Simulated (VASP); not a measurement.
# A VASP study of FeGe2 (PBEsol + U): structure first, properties next, part 4 of 13

Wanted: the relaxed cell of FeGe2 and its properties. The start is a computed cell from the Materials Project.

VASP 6.6.1, plane waves and PAW; the level of theory is named at each step.

Still holding for the runs below: The k-mesh is coarse for a metal. A U on the itinerant d states of such a compound is hard to justify; it moves the bands at the Fermi level and favours large moments.

So far. Step 3 (Magnetic order: antiferromagnetic within the cell): The energy lies +52.0 meV an atom from the first pattern. The run ends antiferromagnetic with a largest moment of 2.70 μB, and the mesh shows no gap. Step 4 (Magnetic order: antiferromagnetic, q = (0, 0, 1/2)): The energy lies -40.6 meV an atom from the first pattern. The run ends antiferromagnetic with a largest moment of 2.73 μB, and the mesh shows no gap.

## (5) Magnetic order: antiferromagnetic, q = (1/2, 1/2, 1/2)

Level of this step: PBEsol, DFT+U (Fe d 5 eV), spin-polarised from an antiferromagnetic start; plane waves and PAW (Fe, Ge_d) (VASP).

Next, a pattern with opposite moments, which needs a doubled cell; q is given in the reciprocal vectors of the primitive cell.

The input, INCAR:

```
SYSTEM = FeGe2
PREC = Accurate
ENCUT = 410
EDIFF = 1E-06
NELM = 100
ISMEAR = 0
SIGMA = 0.05
LREAL = .FALSE.
ALGO = Normal
GGA = PS
NBANDS = 95
ISPIN = 2
MAGMOM = 3 -3 3 -3 0 0 0 0 0 0 0 0
LDAU = .TRUE.
LDAUTYPE = 2
LDAUL = 2 -1
LDAUU = 5 0
LDAUJ = 0 0
LDAUPRINT = 1
LASPH = .TRUE.
LMAXMIX = 4
LORBIT = 11
LWAVE = .FALSE.
LCHARG = .FALSE.
KPAR = 8
ISIF = 2
```

The input, POSCAR:

```
FeGe2
1.0
    0.0000000000      0.0000000000      4.9028060200
    0.0000000000      5.9191131272      0.0000000000
   -5.9191131272      0.0000000000      0.0000000000
Fe Ge
4 8
Direct
    0.7500000000      0.0000000000      0.0000000000
    0.2500000000      0.5000000000      0.5000000000
    0.2500000000      0.0000000000      0.0000000000
    0.7500000000      0.5000000000      0.5000000000
    0.0000000000      0.1548926100      0.3451073900
    0.5000000000      0.6548926100      0.8451073900
    0.0000000000      0.3451073900      0.8451073900
    0.5000000000      0.8451073900      0.3451073900
    0.5000000000      0.1548926100      0.6548926100
    0.0000000000      0.6548926100      0.1548926100
    0.5000000000      0.3451073900      0.1548926100
    0.0000000000      0.8451073900      0.6548926100
```

The input, KPOINTS:

```
Automatic mesh
0
Gamma
5 4 4
0 0 0
```

PAW data sets: Fe and Ge_d (PBE family, release 64).

Command:

```
$ mpirun -np 8 vasp_std
```

What it wrote:

```text
[... set-up lines as in an earlier step ...]
 entering main loop
       N       E                     dE             d eps       ncg     rms          rms(c)
DAV:   1     0.169369290945E+04    0.16937E+04   -0.46635E+04  8010   0.372E+03
DAV:   2     0.344783295463E+03   -0.13489E+04   -0.12655E+04  6840   0.971E+02
DAV:   3    -0.217532017470E+02   -0.36654E+03   -0.34152E+03  6840   0.267E+02
DAV:   4    -0.624374845684E+02   -0.40684E+02   -0.38813E+02  7711   0.965E+01
DAV:   5    -0.640075090821E+02   -0.15700E+01   -0.15455E+01  7738   0.223E+01    0.280E+01
DAV:   6    -0.701234545205E+02   -0.61159E+01   -0.49562E+01  7789   0.679E+01    0.407E+01
DAV:   7    -0.597705255031E+02    0.10353E+02   -0.24678E+01  7537   0.520E+01    0.960E+00
DAV:   8    -0.602873623088E+02   -0.51684E+00   -0.33552E+00  8459   0.788E+00    0.584E+00
DAV:   9    -0.603695617098E+02   -0.82199E-01   -0.53952E-01  9105   0.557E+00    0.206E+00
DAV:  10    -0.604450218422E+02   -0.75460E-01   -0.15278E-01  8330   0.223E+00    0.102E+00
DAV:  11    -0.604971369971E+02   -0.52115E-01   -0.61484E-02  8153   0.114E+00    0.612E-01
DAV:  12    -0.605271218540E+02   -0.29985E-01   -0.19213E-02  8545   0.626E-01    0.330E-01
DAV:  13    -0.605364312666E+02   -0.93094E-02   -0.13897E-02  7857   0.477E-01    0.223E-01
DAV:  14    -0.605396763423E+02   -0.32451E-02   -0.43090E-03  8135   0.271E-01    0.124E-01
DAV:  15    -0.605400431392E+02   -0.36680E-03   -0.13740E-03  7790   0.152E-01    0.778E-02
DAV:  16    -0.605401262681E+02   -0.83129E-04   -0.12552E-04  7854   0.478E-02    0.382E-02
DAV:  17    -0.605401480626E+02   -0.21794E-04   -0.48494E-05  6377   0.279E-02    0.128E-02
DAV:  18    -0.605401510542E+02   -0.29916E-05   -0.10797E-05  6003   0.163E-02    0.690E-03
DAV:  19    -0.605401524105E+02   -0.13562E-05   -0.11247E-06  4850   0.512E-03    0.221E-03
DAV:  20    -0.605401527003E+02   -0.28981E-06   -0.31964E-07  4230   0.282E-03
   1 F= -.60540153E+02 E0= -.60536708E+02  d E =-.688956E-02  mag=    -0.0000
```

The job ended after 69 s (8 MPI ranks of Intel Xeon 6975P-C (Granite Rapids), shared host; peak memory 3.5 GiB; 7.6 min of CPU time).

OUTCAR, selected parts (step 5):

```text
   k-points           NKPTS =     18   k-points in BZ     NKDIM =     18   number of bands    NBANDS=     95

   ENCUT  =  410.0 eV  30.13 Ry    5.49 a.u.   8.09  9.77  9.77*2*pi/ulx,y,z

   NELECT =     144.0000    total number of electrons

atom =   1  type =  1  l = 2

 onsite density matrix

spin component  1

  0.9166  0.0000  0.0000 -0.0000 -0.0000
  0.0000  0.9239  0.0000  0.0000  0.0000
  0.0000  0.0000  0.9264 -0.0000 -0.0000
 -0.0000  0.0000 -0.0000  0.9239  0.0000
 -0.0000  0.0000 -0.0000  0.0000  0.9029

spin component  2

  0.2020 -0.0000 -0.0000  0.0000  0.0000
 -0.0000  0.1772 -0.0000 -0.0000 -0.0000
 -0.0000 -0.0000  0.5975  0.0000  0.0000
  0.0000 -0.0000  0.0000  0.1772 -0.0000
  0.0000 -0.0000  0.0000 -0.0000  0.7086

 occupancies and eigenvectors

  o =  0.1772  v =  0.0000  0.0000  0.0000  0.0000  0.0000  0.0000 -0.7532  0.0000  0.6578 -0.0000      0.0000  0.0000  0.0000  0.0000  0.0000  0.0000  0.0000  0.0000  0.0000  0.0000
  o =  0.1772  v =  0.0000  0.0000  0.0000  0.0000  0.0000  0.0000  0.6578 -0.0000  0.7532  0.0000      0.0000  0.0000  0.0000  0.0000  0.0000  0.0000  0.0000  0.0000  0.0000  0.0000
  o =  0.2020  v =  0.0000  0.0000  0.0000  0.0000  0.0000  1.0000  0.0000  0.0000  0.0000  0.0000      0.0000  0.0000  0.0000  0.0000  0.0000  0.0000  0.0000  0.0000  0.0000  0.0000
  o =  0.5975  v =  0.0000  0.0000  0.0000  0.0000  0.0000  0.0000 -0.0000  1.0000  0.0000 -0.0000      0.0000  0.0000  0.0000  0.0000  0.0000  0.0000  0.0000  0.0000  0.0000  0.0000
  o =  0.7086  v =  0.0000  0.0000  0.0000  0.0000  0.0000  0.0000 -0.0000  0.0000 -0.0000  1.0000      0.0000  0.0000  0.0000  0.0000  0.0000  0.0000  0.0000  0.0000  0.0000  0.0000
  o =  0.9029  v =  0.0000  0.0000 -0.0000  0.0000 -1.0000  0.0000  0.0000  0.0000  0.0000  0.0000      0.0000  0.0000  0.0000  0.0000  0.0000  0.0000  0.0000  0.0000  0.0000  0.0000
  o =  0.9166  v =  1.0000  0.0000  0.0000  0.0000  0.0000  0.0000  0.0000  0.0000  0.0000  0.0000      0.0000  0.0000  0.0000  0.0000  0.0000  0.0000  0.0000  0.0000  0.0000  0.0000
  o =  0.9239  v =  0.0000 -0.9997 -0.0000  0.0237 -0.0000  0.0000  0.0000  0.0000  0.0000  0.0000      0.0000  0.0000  0.0000  0.0000  0.0000  0.0000  0.0000  0.0000  0.0000  0.0000
  o =  0.9239  v =  0.0000  0.0237 -0.0000  0.9997  0.0000  0.0000  0.0000  0.0000  0.0000  0.0000      0.0000  0.0000  0.0000  0.0000  0.0000  0.0000  0.0000  0.0000  0.0000  0.0000
  o =  0.9264  v =  0.0000 -0.0000  1.0000  0.0000 -0.0000  0.0000  0.0000  0.0000  0.0000  0.0000      0.0000  0.0000  0.0000  0.0000  0.0000  0.0000  0.0000  0.0000  0.0000  0.0000

atom =   2  type =  1  l = 2

 onsite density matrix

spin component  1

  0.2020 -0.0000 -0.0000 -0.0000 -0.0000
 -0.0000  0.1772  0.0000 -0.0000 -0.0000
 -0.0000  0.0000  0.5975 -0.0000  0.0000
 -0.0000 -0.0000 -0.0000  0.1772 -0.0000
 -0.0000 -0.0000  0.0000 -0.0000  0.7086

spin component  2

  0.9166  0.0000  0.0000  0.0000  0.0000
  0.0000  0.9239 -0.0000  0.0000  0.0000
  0.0000 -0.0000  0.9264  0.0000 -0.0000
  0.0000  0.0000  0.0000  0.9239  0.0000
  0.0000  0.0000 -0.0000  0.0000  0.9029

 occupancies and eigenvectors

  o =  0.1772  v =  0.0000 -0.8483  0.0000  0.5296  0.0000  0.0000  0.0000  0.0000  0.0000  0.0000      0.0000  0.0000  0.0000  0.0000  0.0000  0.0000  0.0000  0.0000  0.0000  0.0000
  o =  0.1772  v =  0.0000  0.5296 -0.0000  0.8483 -0.0000  0.0000  0.0000  0.0000  0.0000  0.0000      0.0000  0.0000  0.0000  0.0000  0.0000  0.0000  0.0000  0.0000  0.0000  0.0000
  o =  0.2020  v =  1.0000  0.0000  0.0000  0.0000  0.0000  0.0000  0.0000  0.0000  0.0000  0.0000      0.0000  0.0000  0.0000  0.0000  0.0000  0.0000  0.0000  0.0000  0.0000  0.0000
  o =  0.5975  v =  0.0000  0.0000  1.0000  0.0000 -0.0000  0.0000  0.0000  0.0000  0.0000  0.0000      0.0000  0.0000  0.0000  0.0000  0.0000  0.0000  0.0000  0.0000  0.0000  0.0000
[...]
o =  0.5975  v =  0.0000 -0.0000 -1.0000  0.0000  0.0000  0.0000  0.0000  0.0000  0.0000  0.0000      0.0000  0.0000  0.0000  0.0000  0.0000  0.0000  0.0000  0.0000  0.0000  0.0000
  o =  0.7086  v =  0.0000 -0.0000 -0.0000 -0.0000 -1.0000  0.0000  0.0000  0.0000  0.0000  0.0000      0.0000  0.0000  0.0000  0.0000  0.0000  0.0000  0.0000  0.0000  0.0000  0.0000
  o =  0.9029  v =  0.0000  0.0000  0.0000  0.0000  0.0000  0.0000 -0.0000  0.0000  0.0000  1.0000      0.0000  0.0000  0.0000  0.0000  0.0000  0.0000  0.0000  0.0000  0.0000  0.0000
  o =  0.9166  v =  0.0000  0.0000  0.0000  0.0000  0.0000  1.0000  0.0000  0.0000  0.0000  0.0000      0.0000  0.0000  0.0000  0.0000  0.0000  0.0000  0.0000  0.0000  0.0000  0.0000
  o =  0.9239  v =  0.0000  0.0000  0.0000  0.0000  0.0000  0.0000 -0.9992  0.0000 -0.0393 -0.0000      0.0000  0.0000  0.0000  0.0000  0.0000  0.0000  0.0000  0.0000  0.0000  0.0000
  o =  0.9239  v =  0.0000  0.0000  0.0000  0.0000  0.0000  0.0000 -0.0393 -0.0000  0.9992 -0.0000      0.0000  0.0000  0.0000  0.0000  0.0000  0.0000  0.0000  0.0000  0.0000  0.0000
  o =  0.9264  v =  0.0000  0.0000  0.0000  0.0000  0.0000  0.0000 -0.0000 -1.0000 -0.0000  0.0000      0.0000  0.0000  0.0000  0.0000  0.0000  0.0000  0.0000  0.0000  0.0000  0.0000

 E-fermi :   8.0389

 spin component 1
 k-point     1 :       0.0000    0.0000    0.0000
  band No.  band energies     occupation
    ...
     68       5.9109      1.00000
     69       6.0274      1.00000
     70       6.2438      1.00000
     71       7.8960      0.99997
     72       7.9432      0.99662
     73       8.1331      0.00387
     74       8.4613      0.00000
     75       8.4614      0.00000
     76       8.4704      0.00000
     77       9.1162      0.00000
    ...

 k-point     2 :       0.2000    0.0000    0.0000
  band No.  band energies     occupation
    ...
     67       6.1969      1.00000
     68       6.2767      1.00000
     69       6.2768      1.00000
     70       6.3182      1.00000
     71       6.4771      1.00000
     72       8.2449      0.00000
     73       8.3408      0.00000
     74       8.3408      0.00000
     75       8.5446      0.00000
     76       8.7621      0.00000
    ...

  Total        5.9714545      5.9714545      4.8995984      0.0000000     -0.0000000      0.0000000
  in kB       55.6971170     55.6971170     45.6996707      0.0000000     -0.0000000      0.0000000
  external PRESSURE =      52.3646349 kB  Pullay stress =       0.0000000 kB

 POSITION                                       TOTAL-FORCE (eV/Angst)
 -----------------------------------------------------------------------------------
      0.00000      0.00000      3.67710        -0.000000     -0.000000      0.000000
     -2.95956      2.95956      1.22570        -0.000000     -0.000000      0.000000
      0.00000      0.00000      1.22570        -0.000000     -0.000000      0.000000
     -2.95956      2.95956      3.67710        -0.000000     -0.000000      0.000000
     -2.04273      0.91683      0.00000        -0.024778     -0.024778     -0.000000
     -5.00229      3.87638      2.45140        -0.024778     -0.024778      0.000000
     -5.00229      2.04273      0.00000        -0.024778      0.024778      0.000000
     -2.04273      5.00229      2.45140        -0.024778      0.024778      0.000000
     -3.87638      0.91683      2.45140         0.024778     -0.024778     -0.000000
     -0.91683      3.87638      0.00000         0.024778     -0.024778     -0.000000
     -0.91683      2.04273      2.45140         0.024778      0.024778      0.000000
     -3.87638      5.00229      0.00000         0.024778      0.024778     -0.000000
 -----------------------------------------------------------------------------------
    total drift:                                0.000000     -0.000000      0.000000

  FREE ENERGIE OF THE ION-ELECTRON SYSTEM (eV)
  ---------------------------------------------------
  free  energy   TOTEN  =       -60.5401527003 eV

  energy  without entropy=      -60.5332631381  energy(sigma->0) =      -60.53670792

 magnetization (x)
# of ion       s       p       d       tot
------------------------------------------
    1        0.010   0.009   2.729   2.748
    2       -0.010  -0.009  -2.729  -2.748
    3        0.010   0.009   2.729   2.748
    4       -0.010  -0.009  -2.729  -2.748
    5        0.000   0.000   0.000   0.000
    6        0.000   0.000   0.000   0.000
    7        0.000   0.000   0.000   0.000
    8        0.000   0.000   0.000   0.000
    9        0.000   0.000   0.000   0.000
   10        0.000   0.000   0.000   0.000
   11        0.000   0.000   0.000   0.000
   12        0.000   0.000   0.000   0.000
--------------------------------------------------
tot          0.000   0.000   0.000   0.000

[... 2 parts as in an earlier step ...]

[... 13 further parts left out ...]
```

This step gave:

```
SCF cycles              : 20
irreducible k-points    : 18
symmetry operations     : 16
free energy (TOTEN)     : -60.5402 eV
energy at zero smearing : -60.5367 eV
Fermi energy            : 8.039 eV
pressure                : 5.236 GPa
```

Spin moment in the PAW sphere by atom:

| atom | spin moment in the PAW sphere (μB) |
| --- | --- |
| Fe1 | 2.75 |
| Fe2 | -2.75 |
| Fe3 | 2.75 |
| Fe4 | -2.75 |
| Ge5 | 0.00 |
| Ge6 | 0.00 |
| Ge7 | 0.00 |
| Ge8 | 0.00 |
| Ge9 | 0.00 |
| Ge10 | 0.00 |
| Ge11 | 0.00 |
| Ge12 | 0.00 |

The energy lies -59.8 meV an atom from the first pattern. The run ends antiferromagnetic with a largest moment of 2.75 μB, and the mesh shows no gap.

(Continued in part 5 of 13.)

[Lines on the potential files, build, host, timing and source positions are cut from VASP's logs without a mark.]

[Logs are printed without paths, hosts, clocks, repeated set-up lines and the standing remarks that a program may print on its own settings, such as how far it seeks lower states.]

[Hosts, paths, dates, database ids (printed as entryN), source tags and the programs' standing remarks are cut or masked in the printed files.]

[A measured line is paired with the nearest computed mode of its activity, which favours agreement.]

[In band tables of VASP the shares of atoms and orbitals are scaled to a sum of 1 inside the atoms' spheres.]
